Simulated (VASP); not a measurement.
HgBr (space group I4/mmm): computed properties

Method: r2SCAN meta-GGA, VASP's PBE PAW potentials (set 64) (plane waves; VASP).

```yaml
space_group: I4/mmm (139)
cell: a = b = 4.720 Å, c = 11.291 Å, α = β = γ = 90.00°
volume_per_atom: 31.44 Å³/atom
band gap (over mesh and band path): 2.34 eV
smallest direct gap (over mesh and band path): 2.98 eV
band_edge_character: indirect, N to Γ-M at 0.60
density: 7.41 g/cm³
```

```cif
data_Br2Hg2
_chemical_formula_sum 'Hg2 Br2'
_space_group_name_H-M_alt 'P 1'
_space_group_IT_number 1
_cell_length_a 6.55798
_cell_length_b 6.55798
_cell_length_c 6.55798
_cell_angle_alpha 137.819
_cell_angle_beta 137.819
_cell_angle_gamma 61.181
loop_
_space_group_symop_operation_xyz
  'x, y, z'
loop_
_atom_site_label
_atom_site_type_symbol
_atom_site_fract_x
_atom_site_fract_y
_atom_site_fract_z
_atom_site_occupancy
Hg1 Hg 0.88501 0.88501 0.00000 1
Hg2 Hg 0.11499 0.11499 0.00000 1
Br1 Br 0.65635 0.65635 0.00000 1
Br2 Br 0.34365 0.34365 0.00000 1
```

The path is coarsely sampled, so an indirect gap can come out somewhat too large. Unless said otherwise, spin-orbit coupling is left out, though it shifts the bands of the heavy elements here.

The structure comes from a computed database's HgBr entry (I4/mmm); how it stands against other phases isn't given here. It was relaxed first. Symmetry was kept, so distortions that lower it aren't found.
